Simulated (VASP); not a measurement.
A cell of EuSe (space group Fm-3m) near equilibrium:

```
EuSe
1.0
    0.00000     3.00264     3.00264
    3.00264     0.00000     3.00264
    3.00264     3.00264     0.00000
Eu Se
1 1
Direct
  0.00000   0.00000   0.00000
  0.50000   0.50000   0.50000
```

The numbers are results of PBEsol GGA, VASP's PBE PAW potentials (set 64) (plane waves; VASP), not measurements.

The 4f electrons are frozen in the core of the lanthanide potential, so 4f levels, which can set the real gap, and their magnetism are missing.

| run | ΔE (meV/atom) | σxx | σyy | σzz | largest shear component, with its sign (GPa) | gap (eV) |
|---|---|---|---|---|---|---|
| as it is | 0.0 | 0.02 | 0.02 | 0.02 | 0.00 | 1.50 |
| after one change | 3.9 | -1.51 | -1.51 | -1.51 | 0.00 | 1.59 |
Stress is in GPa, positive when the cell is compressed; gaps are those on the k-mesh, and 0.00 means metallic.

Task: Which change was made?
(A) isotropic strain of +1.0 %
(B) isotropic strain of +3.0 %
(C) shear strain γ_yz = -1.5 %
(D) shear strain γ_xz = -1.5 %

Result: A, isotropic strain of +1.0 %

The structure comes from a computed database's EuSe entry (Fm-3m); how it stands against other phases isn't given here.
